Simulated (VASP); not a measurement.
**How SCF threshold and k-mesh change a VASP run on SnAu (Yuanjiangite)**

A convergence test on SnAu (Yuanjiangite): the SCF threshold and k-mesh. The atoms are off their equilibrium sites, so that forces can be compared too. The series runs use r2SCAN. The SCF threshold tried: EDIFF = 0.01; EDIFF = 0.001; EDIFF = 1E-04; EDIFF = 1E-05; EDIFF = 1E-06; EDIFF = 1E-08. The k-mesh tried: 2 2 1; 3 3 2; 4 4 3; 5 5 4; 7 7 5; 9 9 6; 11 11 8. The atoms of the start are displaced at random from the sites of a P6_3/mmc cell.

Main program and level: VASP 6.6.1; r2SCAN; plane waves and PAW (Sn_d, Au).

The database entry behind the starting cell differs from later determinations by our own check (0.1 to 0.3 % short, probably kX units), so it need not match the best structure at ambient conditions.

## 1. Set-up

Symmetry: P1, No. 1, triclinic system. Conventional cell: a = 4.314 Å, b = 4.314 Å, c = 5.512 Å, α = 90.00°, β = 90.00°, γ = 120.00°. Nearest to Sn lie 6 Au at 2.81 to 2.90 Å. Nearest to Sn lie 6 Au at 2.79 to 2.93 Å. Au has 2 Au at 2.72 to 2.79 Å and 6 Sn at 2.81 to 2.93 Å nearest. Au has 2 Au at 2.72 to 2.79 Å and 6 Sn at 2.79 to 2.87 Å nearest. Farther neighbours are not listed.

## 2. SCF threshold: EDIFF = 0.01

EDIFF stops the electronic loop; forces need it tighter than energies do. r2SCAN adds the kinetic-energy density, costs more than a GGA and is run with LASPH.

Contents of INCAR:

```
SYSTEM = SnAu
PREC = Accurate
ENCUT = 400
EDIFF = 0.01
NELM = 100
ISMEAR = -1
SIGMA = 0.05
LREAL = .FALSE.
ALGO = Normal
METAGGA = R2SCAN
LASPH = .TRUE.
NBANDS = 31
LORBIT = 11
LWAVE = .FALSE.
LCHARG = .FALSE.
KPAR = 4
ISIF = 2
```

Contents of POSCAR:

```
SnAu
1.0
    4.3140000000      0.0000000000      0.0000000000
   -2.1570000000      3.7360335919      0.0000000000
    0.0000000000      0.0000000000      5.5120000000
Sn Au
2 2
Direct
    0.3327910000      0.6708580000      0.2519230000
    0.6730000000      0.3359600000      0.7430250000
   -0.0135900000     -0.0099550000     -0.0010490000
   -0.0006310000      0.0015240000      0.5057420000
```

Contents of KPOINTS:

```
Automatic mesh
0
Gamma
5 5 4
0 0 0
```

PAW data sets: Sn_d and Au (PBE family, release 64).

Started as:

```console
mpirun -np 4 vasp_std
```

Output:

```text
[banner, memory and clock lines left out]
running    4 mpi-ranks, on    1 nodes
 distrk:  each k-point on    1 cores,    4 groups
 distr:  one band on    1 cores,    1 groups

 POSCAR found type information on POSCAR SnAu
 POSCAR found :  2 types and       4 ions
|                                                                             |
|               ----> ADVICE to this user running VASP <----                  |
|                                                                             |
|     You enforced a specific xc type in the INCAR file but a different       |
|     [... a line on the potential file left out ...]
|     I HOPE YOU KNOW WHAT YOU ARE DOING!                                     |
|                                                                             |

 LDA part: xc-table for (None), standard interpolation
 POSCAR, INCAR and KPOINTS ok, starting setup
 FFT: planning ... GRIDC
 FFT: planning ... GRID_SOFT
 FFT: planning ... GRID
 WAVECAR not read
 entering main loop
       N       E                     dE             d eps       ncg     rms          rms(c)
DAV:   1     0.327586787958E+03    0.32759E+03   -0.21595E+04  3318   0.203E+03
DAV:   2    -0.108070780669E+03   -0.43566E+03   -0.41691E+03  3276   0.554E+02
DAV:   3    -0.162162812910E+03   -0.54092E+02   -0.52632E+02  3604   0.167E+02
DAV:   4    -0.164096504332E+03   -0.19337E+01   -0.19272E+01  3575   0.345E+01
DAV:   5    -0.164163340101E+03   -0.66836E-01   -0.66828E-01  4597   0.641E+00    0.124E+01
DAV:   6    -0.151239692636E+03    0.12924E+02   -0.12642E+01  3449   0.299E+01    0.998E+00
DAV:   7    -0.151147511307E+03    0.92181E-01   -0.54798E-01  2901   0.524E+00    0.561E+00
DAV:   8    -0.151157336842E+03   -0.98255E-02   -0.21147E-01  3300   0.307E+00    0.851E-01
DAV:   9    -0.151145357514E+03    0.11979E-01   -0.45724E-02  3160   0.191E+00    0.146E-01
DAV:  10    -0.151146061431E+03   -0.70392E-03   -0.46308E-03  2001   0.467E-01
   1 F= -.15114606E+03 E0= -.15114193E+03  d E =-.825889E-02
```

The job ended after 26 s (4 MPI ranks of Intel Xeon 6975P-C (Granite Rapids), shared host; peak memory 0.86 GiB; 1.7 min of CPU time).

The logs omit lines about the potential files and the build; timing stands in the text.

From OUTCAR (step 2):

```text
ion  position               nearest neighbor table
   1  0.333  0.671  0.252-   3 2.81   4 2.85   3 2.85   4 2.86   4 2.87   3 2.90   2 3.66   2 3.67
                             2 3.70   2 3.73   2 3.75
   2  0.673  0.336  0.743-   4 2.79   4 2.81   3 2.82   4 2.84   3 2.84   3 2.93   1 3.66   1 3.67
                             1 3.70   1 3.73   1 3.75
   3  0.986  0.990  0.999-   4 2.72   4 2.79   1 2.81   2 2.82   2 2.84   1 2.85   1 2.90   2 2.93

  LATTYP: Found a hexagonal cell.
 ALAT       =     4.3140000000
 C/A-ratio  =     1.2777005100

 Subroutine GETGRP returns: Found  1 space group operations
 (whereof  1 operations were pure point group operations)

The static configuration has the point symmetry C_1 .

 Found     51 irreducible k-points:

   k-points           NKPTS =     51   k-points in BZ     NKDIM =     51   number of bands    NBANDS=     31

   dimension x,y,z NGX =    28 NGY =   28 NGZ =   36
   dimension x,y,z NGXF=    56 NGYF=   56 NGZF=   72

   ENCUT  =  400.0 eV  29.40 Ry    5.42 a.u.   7.04  7.04  8.99*2*pi/ulx,y,z

   NELECT =      50.0000    total number of electrons

 k-points in reciprocal lattice and weights: Automatic mesh
   0.00000000  0.00000000  0.00000000       0.010
   0.20000000  0.00000000  0.00000000       0.020
   0.00000000  0.20000000  0.00000000       0.020
  -0.20000000  0.20000000  0.00000000       0.020
   0.40000000  0.00000000  0.00000000       0.020
   0.00000000  0.40000000  0.00000000       0.020
  -0.40000000  0.40000000  0.00000000       0.020
   0.20000000  0.20000000  0.00000000       0.020
  -0.20000000  0.40000000  0.00000000       0.020
[...]
-0.20000000 -0.40000000  0.50000000       0.020
   0.40000000  0.40000000  0.50000000       0.020

 average (electrostatic) potential at core
       1-104.0824       2-104.0987       3 -71.1904       4 -71.2889

 E-fermi :   8.7797

 k-point     1 :       0.0000    0.0000    0.0000
  band No.  band energies     occupation
    ...
     19       3.5739      2.00000
     20       3.5751      2.00000
     21       4.5821      2.00000
     22       4.5936      2.00000
     23       7.6861      2.00000
     24       9.4770      0.00000
     25       9.6162      0.00000
     26      11.8281      0.00000
     27      12.0542      0.00000
     28      12.1648      0.00000
    ...

 k-point     2 :       0.2000    0.0000    0.0000
  band No.  band energies     occupation
    ...
     21       4.5626      2.00000
     22       4.5871      2.00000
     23       6.6222      2.00000
     24       7.5711      2.00000
     25       8.2984      1.99987
     26      10.1197      0.00000
     27      12.1898      0.00000
     28      12.9901      0.00000
     29      13.4124      0.00000
     30      13.9784      0.00000
    ...

 k-point     3 :       0.0000    0.2000    0.0000
  band No.  band energies     occupation
    ...
     21       4.5591      2.00000
     22       4.5903      2.00000
     23       6.5949      2.00000
     24       7.5653      2.00000
     25       8.3192      1.99980
     26      10.1314      0.00000
     27      12.2065      0.00000
     28      12.9566      0.00000
     29      13.4337      0.00000
     30      13.9828      0.00000
    ...

  Total        1.8591769      1.7947502      2.5316192     -0.1788246     -0.0159863     -0.0775725
  in kB       33.5298157     32.3678965     45.6571545     -3.2250596     -0.2883096     -1.3990013
  external PRESSURE =      37.1849556 kB  Pullay stress =       0.0000000 kB

  energy-cutoff  :      400.00
  volume of cell :       88.84
      direct lattice vectors                 reciprocal lattice vectors
     4.314000000  0.000000000  0.000000000     0.231803431  0.133831773  0.000000000
    -2.157000000  3.736033592  0.000000000     0.000000000  0.267663546  0.000000000
     0.000000000  0.000000000  5.512000000     0.000000000  0.000000000  0.181422351

 POSITION                                       TOTAL-FORCE (eV/Angst)
 -----------------------------------------------------------------------------------
     -0.01138      2.50635      1.38860        -0.050616     -0.157323     -0.095148
      2.17866      1.25516      4.09555        -0.227755     -0.120310      0.219693
      2.11985      3.69884      5.50622         0.158739      0.179771      0.358226
      4.30799      0.00569      2.78765         0.119632      0.097862     -0.482771
 -----------------------------------------------------------------------------------
    total drift:                                0.001590      0.002574     -0.003665

  FREE ENERGIE OF THE ION-ELECTRON SYSTEM (eV)
  ---------------------------------------------------
  free  energy   TOTEN  =      -151.1460614312 eV

  energy  without entropy=     -151.1378025416  energy(sigma->0) =     -151.14193199

 total charge
# of ion       s       p       d       tot
------------------------------------------
    1        1.174   1.044  10.007  12.224
    2        1.171   1.057  10.012  12.239
    3        0.653   0.439   8.695   9.787
    4        0.658   0.459   8.691   9.808
--------------------------------------------------
tot          3.655   2.999  37.404  44.058

[... 3 further parts left out ...]
```

The k-mesh is coarse for a metal. The PAW data sets were made with PBE, which is usual practice but a small mismatch for other functionals.

Numbers from this step:

| Property | Result |
| --- | --- |
| electronic steps | 10 |
| electrons | 50 |
| bands | 31 |
| irreducible k points | 51 |
| symmetry operations | 1 |
| free energy (TOTEN) | -151.1461 eV |
| energy at zero smearing | -151.1419 eV |
| Fermi energy | 8.780 eV |
| pressure | 3.718 GPa |
| metallic | yes |

The series starts at -37.7855 eV an atom and 3.72 GPa, after 10 cycles in 26 s.

## 3. SCF threshold: EDIFF = 0.001

Edit INCAR of step 2 so:

```diff
@@ -3,3 +3,3 @@
 ENCUT = 400
-EDIFF = 0.01
+EDIFF = 0.001
 NELM = 100
```

POSCAR is that of step 2.

KPOINTS is that of step 2.

Started as:

```console
mpirun -np 4 vasp_std
```

Output:

```text
[banner, memory and clock lines left out]
running    4 mpi-ranks, on    1 nodes
[...]
[... a notice as in an earlier step ...]

 LDA part: xc-table for (None), standard interpolation
 POSCAR, INCAR and KPOINTS ok, starting setup
[...]
entering main loop
       N       E                     dE             d eps       ncg     rms          rms(c)
[... 6 cycles as in an earlier step ...]
DAV:   7    -0.151147599850E+03    0.92093E-01   -0.54886E-01  3397   0.524E+00    0.561E+00
DAV:   8    -0.151157629290E+03   -0.10029E-01   -0.21382E-01  3722   0.314E+00    0.850E-01
DAV:   9    -0.151145430263E+03    0.12199E-01   -0.44367E-02  3216   0.174E+00    0.147E-01
DAV:  10    -0.151146161387E+03   -0.73112E-03   -0.50804E-03  3168   0.408E-01
   1 F= -.15114616E+03 E0= -.15114203E+03  d E =-.825703E-02
```

Elapsed: 27 s, on 4 MPI ranks; peak memory 0.86 GiB; 1.7 min of CPU time.

Parts of OUTCAR (step 3):

```text
  Total        1.7898500      1.7242448      2.4468589     -0.1799539     -0.0163697     -0.0775375
  in kB       32.2795219     31.0963483     44.1285217     -3.2454269     -0.2952239     -1.3983711
  external PRESSURE =      35.8347973 kB  Pullay stress =       0.0000000 kB

 POSITION                                       TOTAL-FORCE (eV/Angst)
 -----------------------------------------------------------------------------------
     -0.01138      2.50635      1.38860        -0.050538     -0.156979     -0.094671
      2.17866      1.25516      4.09555        -0.227395     -0.120154      0.219875
      2.11985      3.69884      5.50622         0.158166      0.178985      0.356572
      4.30799      0.00569      2.78765         0.119767      0.098149     -0.481775
 -----------------------------------------------------------------------------------
    total drift:                                0.000260      0.001355     -0.000965

  FREE ENERGIE OF THE ION-ELECTRON SYSTEM (eV)
  ---------------------------------------------------
  free  energy   TOTEN  =      -151.1461613865 eV

  energy  without entropy=     -151.1379043546  energy(sigma->0) =     -151.14203287

[... 2 parts as in an earlier step ...]

[... 1 further part left out ...]
[key lines of the parts left out:]
E-fermi :   8.7795
```

Against the run before the energy moves by -0.03 meV an atom and the pressure by -0.14 GPa, after 10 cycles in 27 s.

## 4. SCF threshold: EDIFF = 1E-04

Edit INCAR of step 3 so:

```diff
@@ -3,3 +3,3 @@
 ENCUT = 400
-EDIFF = 0.001
+EDIFF = 1E-04
 NELM = 100
```

POSCAR is that of step 3.

KPOINTS is that of step 3.

Started as:

```console
mpirun -np 4 vasp_std
```

Output:

```text
[... set-up lines as in an earlier step ...]
 entering main loop
       N       E                     dE             d eps       ncg     rms          rms(c)
[... 6 cycles as in an earlier step ...]
DAV:   7    -0.151147601119E+03    0.92092E-01   -0.54888E-01  3437   0.524E+00    0.561E+00
DAV:   8    -0.151157626368E+03   -0.10025E-01   -0.21373E-01  3722   0.314E+00    0.850E-01
DAV:   9    -0.151145440003E+03    0.12186E-01   -0.44458E-02  3624   0.174E+00    0.147E-01
DAV:  10    -0.151146176043E+03   -0.73604E-03   -0.50860E-03  3168   0.400E-01    0.898E-02
DAV:  11    -0.151146293973E+03   -0.11793E-03   -0.34653E-04  3264   0.172E-01    0.389E-02
DAV:  12    -0.151146289819E+03    0.41542E-05   -0.31060E-05  2183   0.470E-02
   1 F= -.15114629E+03 E0= -.15114216E+03  d E =-.826464E-02
```

It took 31 s on 4 MPI ranks; peak memory 0.86 GiB.

Parts of OUTCAR (step 4):

```text
  Total        1.9121861      1.8471831      2.5935756     -0.1812407     -0.0157922     -0.0766622
  in kB       34.4858256     33.3135117     46.7745237     -3.2686336     -0.2848080     -1.3825843
  external PRESSURE =      38.1912870 kB  Pullay stress =       0.0000000 kB

 POSITION                                       TOTAL-FORCE (eV/Angst)
 -----------------------------------------------------------------------------------
     -0.01138      2.50635      1.38860        -0.050883     -0.158055     -0.093449
      2.17866      1.25516      4.09555        -0.228982     -0.121236      0.221481
      2.11985      3.69884      5.50622         0.160338      0.181767      0.355812
      4.30799      0.00569      2.78765         0.119527      0.097524     -0.483844
 -----------------------------------------------------------------------------------
    total drift:                                0.001752      0.003260     -0.001121

  FREE ENERGIE OF THE ION-ELECTRON SYSTEM (eV)
  ---------------------------------------------------
  free  energy   TOTEN  =      -151.1462898192 eV

  energy  without entropy=     -151.1380251808  energy(sigma->0) =     -151.14215750

[... 2 parts as in an earlier step ...]

[... 1 further part left out ...]
[key lines of the parts left out:]
E-fermi :   8.7796
```

Against the run before the energy moves by -0.03 meV an atom and the pressure by +0.24 GPa, after 12 cycles in 31 s.

## 5. SCF threshold: EDIFF = 1E-05

Edit INCAR of step 4 so:

```diff
@@ -3,3 +3,3 @@
 ENCUT = 400
-EDIFF = 1E-04
+EDIFF = 1E-05
 NELM = 100
```

POSCAR is that of step 4.

KPOINTS is that of step 4.

Started as:

```console
mpirun -np 4 vasp_std
```

Output:

```text
[... set-up lines as in an earlier step ...]
 entering main loop
       N       E                     dE             d eps       ncg     rms          rms(c)
[... 9 cycles as in an earlier step ...]
DAV:  10    -0.151146178083E+03   -0.73808E-03   -0.51064E-03  3984   0.400E-01    0.897E-02
DAV:  11    -0.151146298359E+03   -0.12028E-03   -0.30497E-04  3968   0.149E-01    0.396E-02
DAV:  12    -0.151146288763E+03    0.95956E-05   -0.17573E-05  2726   0.350E-02
   1 F= -.15114629E+03 E0= -.15114216E+03  d E =-.826502E-02
```

The job ended after 30 s (4 MPI ranks; peak memory 0.86 GiB).

From OUTCAR (step 5):

```text
  Total        1.9191466      1.8541687      2.6002053     -0.1811285     -0.0157482     -0.0766021
  in kB       34.6113560     33.4394942     46.8940889     -3.2666094     -0.2840158     -1.3815016
  external PRESSURE =      38.3149797 kB  Pullay stress =       0.0000000 kB

 POSITION                                       TOTAL-FORCE (eV/Angst)
 -----------------------------------------------------------------------------------
     -0.01138      2.50635      1.38860        -0.050774     -0.157986     -0.093477
      2.17866      1.25516      4.09555        -0.228932     -0.121128      0.221549
      2.11985      3.69884      5.50622         0.160283      0.181709      0.355856
      4.30799      0.00569      2.78765         0.119423      0.097404     -0.483929
 -----------------------------------------------------------------------------------
    total drift:                                0.002154      0.003720     -0.001211

  FREE ENERGIE OF THE ION-ELECTRON SYSTEM (eV)
  ---------------------------------------------------
  free  energy   TOTEN  =      -151.1462887630 eV

  energy  without entropy=     -151.1380237409  energy(sigma->0) =     -151.14215625

[... 2 parts as in an earlier step ...]

[... 1 further part left out ...]
[key lines of the parts left out:]
E-fermi :   8.7797
```

Against the run before the energy stays within 0.01 meV an atom; the pressure moves by +0.01 GPa, after 12 cycles in 30 s.

## 6. SCF threshold: EDIFF = 1E-06

Edit INCAR of step 5 so:

```diff
@@ -3,3 +3,3 @@
 ENCUT = 400
-EDIFF = 1E-05
+EDIFF = 1E-06
 NELM = 100
```

POSCAR is that of step 5.

KPOINTS is that of step 5.

Started as:

```console
mpirun -np 4 vasp_std
```

Output:

```text
[... set-up lines as in an earlier step ...]
 entering main loop
       N       E                     dE             d eps       ncg     rms          rms(c)
[... 11 cycles as in an earlier step ...]
DAV:  12    -0.151146288948E+03    0.94103E-05   -0.19432E-05  3916   0.350E-02    0.118E-02
DAV:  13    -0.151146285598E+03    0.33498E-05   -0.10512E-05  3244   0.241E-02    0.239E-03
DAV:  14    -0.151146285168E+03    0.43083E-06   -0.52607E-07  2225   0.516E-03
   1 F= -.15114629E+03 E0= -.15114215E+03  d E =-.826769E-02
```

It took 35 s on 4 MPI ranks; peak memory 0.86 GiB; 2.2 min of CPU time.

Parts of OUTCAR (step 6):

```text
  Total        1.8531458      1.7882200      2.5502709     -0.1814341     -0.0157998     -0.0767901
  in kB       33.4210468     32.2501258     45.9935327     -3.2721207     -0.2849449     -1.3848922
  external PRESSURE =      37.2215685 kB  Pullay stress =       0.0000000 kB

 POSITION                                       TOTAL-FORCE (eV/Angst)
 -----------------------------------------------------------------------------------
     -0.01138      2.50635      1.38860        -0.050515     -0.157585     -0.093718
      2.17866      1.25516      4.09555        -0.228467     -0.120773      0.221132
      2.11985      3.69884      5.50622         0.159573      0.180849      0.355834
      4.30799      0.00569      2.78765         0.119409      0.097510     -0.483249
 -----------------------------------------------------------------------------------
    total drift:                                0.001814      0.003339     -0.001375

  FREE ENERGIE OF THE ION-ELECTRON SYSTEM (eV)
  ---------------------------------------------------
  free  energy   TOTEN  =      -151.1462851677 eV

  energy  without entropy=     -151.1380174744  energy(sigma->0) =     -151.14215132

[... 2 parts as in an earlier step ...]

[... 1 further part left out ...]
[key lines of the parts left out:]
E-fermi :   8.7803
```

Against the run before the energy stays within 0.01 meV an atom; the pressure moves by -0.11 GPa, after 14 cycles in 35 s.

[end of part 1 of 3]

[Lines on the potential files, build, host, timing and source positions are cut from VASP's logs without a mark.]

[Logs are printed without paths, hosts, clocks, repeated set-up lines and the standing remarks that a program may print on its own settings, such as how far it seeks lower states.]

[Hosts, paths, dates, database ids (printed as entryN), source tags and the programs' standing remarks are cut or masked in the printed files.]

[A measured line is paired with the nearest computed mode of its activity, which favours agreement.]

[In band tables of VASP the shares of atoms and orbitals are scaled to a sum of 1 inside the atoms' spheres.]
